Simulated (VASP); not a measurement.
# CaMgZnN2 (P3m1) in VASP: single point with LDA

Aim: the single point of CaMgZnN2 with LDA.

Program: VASP 6.6.1. These are calculated values, not measurements. Logs are shortened: lines on timing, memory, paths and dates and some standing lists are left out, and cuts for length are marked.

### 1 The cell of the first run

It takes space group P3m1 (No. 156, trigonal). The conventional cell has a = 3.510 Å, b = 3.510 Å, c = 6.067 Å, α = 90.00°, β = 90.00°, γ = 120.00°. Within 3.4 Å of Ca (site symmetry 3m) lie 6 N at 2.57 to 2.59 Å and 3 Zn at 2.96 Å and 3 Mg at 3.02 Å. Mg (site symmetry 3m) has 4 N at 2.12 to 2.25 Å and 3 Zn at 2.63 Å within 2.8 Å. Zn (site symmetry 3m) has 4 N at 2.11 to 2.31 Å and 3 Mg at 2.63 Å within 2.8 Å. Within 2.8 Å of N (site symmetry 3m) lie 3 Zn at 2.11 Å and 1 Mg at 2.25 Å and 3 Ca at 2.57 Å. Within 2.8 Å of N (site symmetry 3m) lie 3 Mg at 2.12 Å and 1 Zn at 2.31 Å and 3 Ca at 2.59 Å.

### 2 Single point, LDA

The input, INCAR:

```
  PREC = Accurate
  ENCUT = 520
  EDIFF = 1E-6
  ISMEAR = 0
  SIGMA = 0.01
  LREAL = False
  LASPH = True
  NELM = 80
  ALGO = Normal
  ISIF = 2
  LWAVE = False
  LCHARG = False
  NBANDS = 25
```

The input, KPOINTS:

```
Automatic mesh
0
Gamma
  8 4 8
```

The input, POSCAR:

```
CaMgZnN2
1.0
    3.5102064960      0.0000000000      0.0000000000
    0.0000000000      6.0666412950      0.0000000000
    1.7551032480      0.0000000000      3.0399279980
Ca Mg Zn N
1 1 1 2
Direct
    0.0000000000      0.4964506246      0.0000000000
    0.3333333333      0.8647647250      0.3333333333
    0.6666666667      0.1416850200      0.6666666667
    0.3333333333      0.2358527926      0.3333333333
    0.6666666667      0.7612468378      0.6666666667
```

Potentials or basis: VASP PAW LDA potentials, release 64 (Ca_sv, Mg, Zn, N).

On the command line:

```
$ cat potpaw_LDA.64/Ca_sv/POTCAR potpaw_LDA.64/Mg/POTCAR potpaw_LDA.64/Zn/POTCAR potpaw_LDA.64/N/POTCAR > POTCAR
$ mpirun -np 1 vasp_std > vasp.out
```

OUTCAR:

```text
PREC = Accurate
   ENCUT = 520
   EDIFF = 1E-6
   ISMEAR = 0
   LREAL = False
   LASPH = True
   NELM = 80
   ISIF = 2

 ion  position               nearest neighbor table
   1  0.000  0.496  0.000-   3 2.96   3 2.96   3 2.96   2 3.02   2 3.02   2 3.02
   2  0.333  0.865  0.333-   5 2.12   5 2.12   5 2.12   4 2.25   3 2.63   3 2.63   3 2.63   1 3.02
                             1 3.02   1 3.02
   3  0.667  0.142  0.667-   4 2.11   4 2.11   4 2.11   5 2.31   2 2.63   2 2.63   2 2.63   1 2.96
                             1 2.96   1 2.96
   4  0.333  0.236  0.333-   3 2.11   3 2.11   3 2.11   2 2.25
   5  0.667  0.761  0.667-   2 2.12   2 2.12   2 2.12   3 2.31

  LATTYP: Found a hexagonal cell.
 ALAT       =     3.5102064959
 C/A-ratio  =     1.7282861570

  Lattice vectors:

 A1 = (  -1.7551032480,   0.0000000000,   3.0399279980)
 A2 = (   3.5102064960,   0.0000000000,   0.0000000000)
 A3 = (   0.0000000000,   6.0666412950,   0.0000000000)

Analysis of symmetry for initial positions (statically):
=====================================================================
 Subroutine PRICEL returns:
 Original cell was already a primitive cell.

 Routine SETGRP: Setting up the symmetry group for a
 hexagonal supercell.

 Subroutine GETGRP returns: Found  6 space group operations
 (whereof  6 operations were pure point group operations)
 out of a pool of 24 trial point group operations.

The static configuration has the point symmetry C_3v.

Analysis of symmetry for dynamics (positions and initial velocities):
=====================================================================
 Subroutine PRICEL returns:
 Original cell was already a primitive cell.

 Routine SETGRP: Setting up the symmetry group for a
 hexagonal supercell.

 Subroutine GETGRP returns: Found  6 space group operations
 (whereof  6 operations were pure point group operations)
 out of a pool of 24 trial point group operations.

The dynamic configuration has the point symmetry C_3v.

 Subroutine INISYM returns: Found  6 space group operations
 (whereof  6 operations are pure point group operations),
 and found     1 'primitive' translations

----------------------------------------------------------------------------------------

                                     Primitive cell

  volume of cell :      64.7358

  direct lattice vectors                    reciprocal lattice vectors
     3.510206496  0.000000000  0.000000000     0.284883525  0.000000000 -0.164477580
     0.000000000  6.066641295  0.000000000     0.000000000  0.164835854  0.000000000
     1.755103248  0.000000000  3.039927998     0.000000000  0.000000000  0.328955160

  length of vectors
     3.510206496  6.066641295  3.510206496     0.328955160  0.164835854  0.328955160

  position of ions in fractional coordinates (direct lattice)
     0.000000000  0.496450625  0.000000000
     0.333333333  0.864764725  0.333333333
     0.666666667  0.141685020  0.666666667
     0.333333333  0.235852793  0.333333333
     0.666666667  0.761246838  0.666666667

  ion indices of the primitive-cell ions
   primitive index   ion index
                 1           1
                 2           2
                 3           3
                 4           4
                 5           5

----------------------------------------------------------------------------------------

 KPOINTS: Automatic mesh

Automatic generation of k-mesh.
 Grid dimensions read from file:
 generate k-points for:    8    4    8

 Generating k-lattice:

  Cartesian coordinates                     Fractional coordinates (reciprocal lattice)
     0.035610441  0.000000000 -0.020559697     0.125000000  0.000000000  0.000000000
     0.000000000  0.041208964  0.000000000     0.000000000  0.250000000  0.000000000
     0.000000000  0.000000000  0.041119395     0.000000000  0.000000000  0.125000000

  Length of vectors
     0.041119395  0.041208964  0.041119395

  Shift w.r.t. Gamma in fractional coordinates (k-lattice)
     0.000000000  0.000000000  0.000000000

 Subroutine IBZKPT returns following result:
 ===========================================

 Found     35 irreducible k-points:

 Following reciprocal coordinates:
            Coordinates               Weight
  0.000000  0.000000  0.000000      1.000000
  0.125000  0.000000  0.000000      6.000000
  0.250000  0.000000  0.000000      6.000000
  0.375000  0.000000  0.000000      6.000000
  0.500000  0.000000  0.000000      3.000000
  0.000000  0.250000  0.000000      2.000000
[... 16 lines left out ...]
  0.375000  0.250000  0.125000     12.000000
  0.125000  0.250000 -0.250000     12.000000
 [... further k-points ...]
   k-points           NKPTS =     35   k-points in BZ     NKDIM =     35   number of bands    NBANDS=     25
   number of dos      NEDOS =    301   number of ions     NIONS =      5
   total plane-waves  NPLWV =  37632
   dimension x,y,z NGX =    28 NGY =   48 NGZ =   28
   dimension x,y,z NGXF=    56 NGYF=   96 NGZF=   56
   ions per type =               1   1   1   2
   NGX,Y,Z   is equivalent  to a cutoff of  13.26, 13.15, 13.26 a.u.
   NGXF,Y,Z  is equivalent  to a cutoff of  26.52, 26.31, 26.52 a.u.
 SYSTEM =  unknown system
   PREC   = accura    normal or accurate (medium, high low for compatibility)
   ISTART =      0    job   : 0-new  1-cont  2-samecut
   ICHARG =      2    charge: 1-file 2-atom 10-const
   ISPIN  =      1    spin polarized calculation?
   LNONCOLLINEAR =      F non collinear calculations
   LSORBIT =      F    spin-orbit coupling
   LASPH  =      T    aspherical Exc in radial PAW
   ENCUT  =  520.0 eV  38.22 Ry    6.18 a.u.   6.53 11.28  6.53*2*pi/ulx,y,z
   NELM   =     80;   NELMIN=  2; NELMDL= -5     # of ELM steps
   EDIFF  = 0.1E-05   stopping-criterion for ELM
   LREAL  =      F    real-space projection
   EDIFFG = 0.1E-04   stopping-criterion for IOM
   NSW    =      0    number of steps for IOM
   IBRION =     -1    ionic relax: 0-MD 1-quasi-New 2-CG
   NFREE  =      0    steps in history (QN), initial steepest desc. (CG)
   ISIF   =      2    stress and relaxation
   ISYM   =      2    0-nonsym 1-usesym 2-fastsym
   POTIM  = 0.5000    time-step for ionic-motion
   TEBEG  =    0.0;   TEEND  =   0.0 temperature during run
   PSTRESS=    0.0 pullay stress
   NELECT =      34.0000    total number of electrons
   NUPDOWN=      -1.0000    fix difference up-down
   EMIN   =  10.00;   EMAX   =-10.00  energy-range for DOS
   EFERMI =   0.00;   METHOD = LEGACY
   ISMEAR =     0;   SIGMA  =   0.01  broadening in eV -4-tet -1-fermi 0-gaus
   EFERMI_NEDOS =   21; number of points for ismear=-14 and -15
   IALGO  =     38    algorithm
   IMIX   =      4    mixing-type and parameters
     AMIX     =   0.40;   BMIX     =  1.00
     AMIX_MAG =   1.60;   BMIX_MAG =  1.00
  volume/ion in A,a.u.               =      12.95        87.37
  Fermi-wavevector in a.u.,A,eV,Ry     =   1.320849  2.496042 23.737283  1.744641
  Thomas-Fermi vector in A             =   2.450645
   LORBIT       =      0    0 simple, 1 ext, 2 COOP (PROOUT), +10 PAW based schemes
   GGA     = CA    functional components
   LHFCALC =     F    Hartree Fock is set to
   AEXX    =    0.0000 exact exchange contribution
   IVDW    =     0    specifies the selected vdW correction
   LEPSILON=     F    determine dielectric tensor
   LRPA    =     F    only Hartree local field effects (RPA)
 non-spin polarized calculation
 Gauss-broadening in eV      SIGMA  =   0.01
  energy-cutoff  :      520.00
  volume of cell :       64.74
 maximum number of plane-waves:      1786
 NGX is ok and might be reduce to    28
   NGX = 13   NGY = 23   NGZ = 13

 number of electron      34.0000003 magnetization

 Free energy of the ion-electron system (eV)
  ---------------------------------------------------
  ext. energy  EPLUGINS =         0.00000000
  ---------------------------------------------------
  free energy    TOTEN  =       -28.09306509 eV

  energy without entropy =      -28.09306509  energy(sigma->0) =      -28.09306509

 E-fermi :   3.3508     XC(G=0): -11.1648

 val. band max:        3.1909074052   @ k =   0.0000   0.0000   0.0000
 cond. band min:       4.3023145657   @ k =   0.0000   0.0000   0.0000
 fundamental gap:      1.1114071605
 Fermi energy:         3.3508467411

 k-point     1 :       0.0000    0.0000    0.0000
  band No.  band energies     occupation
      1     -35.4931      2.00000
      2     -16.9964      2.00000
      3     -16.6928      2.00000
      4     -16.6928      2.00000
      5     -10.3518      2.00000
      6      -8.8733      2.00000
[... 17 lines left out ...]
     24       9.3811      0.00000
     25      10.5787      0.00000

 k-point     2 :       0.1250    0.0000    0.0000
  band No.  band energies     occupation
      1     -35.4863      2.00000
      2     -16.9767      2.00000
      3     -16.7603      2.00000
      4     -16.7061      2.00000
      5     -10.2239      2.00000
      6      -8.8432      2.00000
[... 17 lines left out ...]
     24       9.7664      0.00000
     25      10.4543      0.00000

 k-point     3 :       0.2500    0.0000    0.0000
  band No.  band energies     occupation
      1     -35.4698      2.00000
      2     -16.9354      2.00000
      3     -16.9109      2.00000
      4     -16.7377      2.00000
      5      -9.9084      2.00000
      6      -8.7595      2.00000
[... 17 lines left out ...]
     24      10.0407      0.00000
     25      10.7882      0.00000

 k-point     4 :       0.3750    0.0000    0.0000
  band No.  band energies     occupation
      1     -35.4533      2.00000
      2     -17.0698      2.00000
      3     -16.8780      2.00000
      4     -16.7692      2.00000
      5      -9.5885      2.00000
      6      -8.6477      2.00000
[... 17 lines left out ...]
     24      10.5364      0.00000
     25      10.9207      0.00000

 k-point     5 :       0.5000    0.0000    0.0000
  band No.  band energies     occupation
      1     -35.4464      2.00000
      2     -17.1301      2.00000
      3     -16.8578      2.00000
      4     -16.7821      2.00000
      5      -9.4587      2.00000
      6      -8.5860      2.00000
[... 17 lines left out ...]
     24      10.6877      0.00000
     25      10.9831      0.00000

 k-point     6 :       0.0000    0.2500    0.0000
  band No.  band energies     occupation
      1     -35.4931      2.00000
      2     -17.0000      2.00000
      3     -16.6929      2.00000
      4     -16.6929      2.00000
      5     -10.2527      2.00000
      6      -8.9994      2.00000
[... 17 lines left out ...]
     24       9.5864      0.00000
     25      10.3114      0.00000
[... 393 lines left out ...]
 k-point    21 :       0.5000    0.0000    0.1250
  band No.  band energies     occupation
      1     -35.4464      2.00000
      2     -17.0948      2.00000
      3     -16.8586      2.00000
      4     -16.8192      2.00000
      5      -9.4653      2.00000
      6      -8.5801      2.00000
[... 17 lines left out ...]
     24      10.9060      0.00000
     25      11.0880      0.00000

 k-point    22 :       0.2500    0.2500    0.1250
  band No.  band energies     occupation
      1     -35.4746      2.00000
      2     -16.9454      2.00000
      3     -16.8642      2.00000
      4     -16.7360      2.00000
      5      -9.9488      2.00000
      6      -8.8450      2.00000
[... 17 lines left out ...]
     24      10.2880      0.00000
     25      11.1110      0.00000

 k-point    23 :       0.3750    0.2500    0.1250
  band No.  band energies     occupation
      1     -35.4581      2.00000
      2     -17.0019      2.00000
      3     -16.8947      2.00000
      4     -16.7841      2.00000
      5      -9.6850      2.00000
      6      -8.6715      2.00000
[... 17 lines left out ...]
     24      10.5533      0.00000
     25      10.9457      0.00000

 k-point    24 :       0.1250    0.2500   -0.2500
  band No.  band energies     occupation
      1     -35.4581      2.00000
      2     -17.0022      2.00000
      3     -16.8945      2.00000
      4     -16.7841      2.00000
      5      -9.6619      2.00000
      6      -8.7068      2.00000
[... 17 lines left out ...]
     24      10.7661      0.00000
     25      10.8759      0.00000

 [... further k-points ...]
[... 5 lines left out ...]
  --------------------------------------------------------------------------------------
  -------------------------------------------------------------------------------------
  Total       -3.5056010     -3.4241475     -3.5056010      0.0000000      0.0000000      0.0000000
  in kB      -86.7618456    -84.7459136    -86.7618456      0.0000000      0.0000000      0.0000000
  external PRESSURE =     -86.0898683 kB  Pullay stress =       0.0000000 kB

 VOLUME and BASIS-vectors are now :
 -----------------------------------------------------------------------------
  energy-cutoff  :      520.00
  volume of cell :       64.74
      direct lattice vectors                 reciprocal lattice vectors
     3.510206496  0.000000000  0.000000000     0.284883525  0.000000000 -0.164477580
     0.000000000  6.066641295  0.000000000     0.000000000  0.164835854  0.000000000
     1.755103248  0.000000000  3.039927998     0.000000000  0.000000000  0.328955160

 POSITION                                       TOTAL-FORCE (eV/Angst)
 -----------------------------------------------------------------------------------
      0.00000      3.01179      0.00000         0.000000     -0.047807     -0.000000
      1.75510      5.24622      1.01331         0.000000      0.038649     -0.000000
      3.51021      0.85955      2.02662         0.000000      0.041062     -0.000000
      1.75510      1.43083      1.01331        -0.000000     -0.186362     -0.000000
      3.51021      4.61821      2.02662         0.000000      0.154457      0.000000
 -----------------------------------------------------------------------------------
    total drift:                                0.000000     -0.001533     -0.000000

  FREE ENERGIE OF THE ION-ELECTRON SYSTEM (eV)
  ---------------------------------------------------
  free  energy   TOTEN  =       -28.0930650873 eV

  energy  without entropy=      -28.0930650873  energy(sigma->0) =      -28.09306509
```

Wall time 64 s (1 thread of AMD EPYC 7R43 (Zen 3), shared host); peak memory 0.17 GiB.

Results:

| Property | Result |
| --- | --- |
| Free energy | -28.0931 eV |
| Pressure | -8.6 GPa |
| Largest force | 0.186 eV/Å |
| Band gap on the k mesh | 1.11 eV, direct |

Forces on the atoms (eV/Å):
```
Ca   0.000 -0.048  0.000
Mg   0.000  0.039  0.000
Zn   0.000  0.041  0.000
N    0.000 -0.186  0.000
N    0.000  0.154  0.000
```
